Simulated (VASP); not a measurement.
Calculation: PBEsol GGA, VASP's PBE PAW potentials (set 64) (plane waves; VASP 6.6.1).

A VASP calculation is set up with these files.

**INCAR**
```
ALGO = Normal
EDIFF = 1E-6
ENCUT = 300
GGA = PS
ISIF = 2
ISMEAR = -1
ISPIN = 2
LASPH = .True.
LCHARG = .False.
LMAXMIX = 4
LORBIT = 11
LREAL = .False.
LWAVE = .False.
NELM = 100
PREC = Accurate
SIGMA = 0.1
SYSTEM = MnNi3
```

File KPOINTS:
```
kpoints
0
gamma
2 2 2
```

POSCAR:
```
MnNi3
1
    3.5434700000     0.0000000000     0.0000000000
    0.0000000000     3.5434700000     0.0000000000
    0.0000000000     0.0000000000     3.5434700000
Mn Ni
1 3
Direct
  0.0000000000   0.0000000000   0.0000000000
  0.0000000000   0.5000000000   0.5000000000
  0.5000000000   0.0000000000   0.5000000000
  0.5000000000   0.5000000000   0.0000000000
```

POTCAR, in this order: Mn_pv Ni (PBE.64 set). Program: vasp_std. The INCAR's line for the spin-polarised start is left out here.

At this cut-off the stress carries a Pulay error, which pulls relaxed volumes low. Gaps are read on the run's mesh, which can miss a band edge. The run has a spin-polarised start. Other spin orders were not tried in this run.

Problem. Predict the energy per atom (σ→0), cell moment, pressure, band gap (on the k-mesh).

Solution. 
| Quantity | Value |
|---|---|
| energy per atom (σ→0) | -7.037 eV/atom |
| cell moment | 5.16 μB |
| band gap (on the k-mesh) | none (metal, semimetal or under 0.01 eV) |
| pressure | -4.75 GPa |

### OSZICAR
```
...
DAV:  14    -0.282218527669E+02   -0.37793E-02   -0.56334E-03   524   0.105E+00    0.158E-01
DAV:  15    -0.282218572612E+02   -0.44943E-05   -0.71776E-04   572   0.272E-01    0.113E-01
DAV:  16    -0.282219278188E+02   -0.70558E-04   -0.90602E-05   524   0.124E-01    0.366E-02
DAV:  17    -0.282219184705E+02    0.93483E-05   -0.18339E-05   548   0.421E-02    0.353E-02
DAV:  18    -0.282219244751E+02   -0.60046E-05   -0.16261E-05   518   0.526E-02    0.197E-02
DAV:  19    -0.282219270495E+02   -0.25744E-05   -0.23686E-06   412   0.253E-02    0.311E-03
DAV:  20    -0.282219270021E+02    0.47384E-07   -0.15737E-07   240   0.396E-03
   1 F= -.28221927E+02 E0= -.28149895E+02  d E =-.144065E+00  mag=     5.1644
```

The structure comes from a computed database's MnNi3 entry (Pm-3m); how it stands against other phases isn't given here. The cell was not relaxed at this level. The k-mesh is coarse (spacing up to 0.89 per Å, 2π included), so the numbers may not be converged in it. The run is one of a series of settings (KPOINTS 2×2×2 Γ-centred mesh against the base run), some of them coarse on purpose.
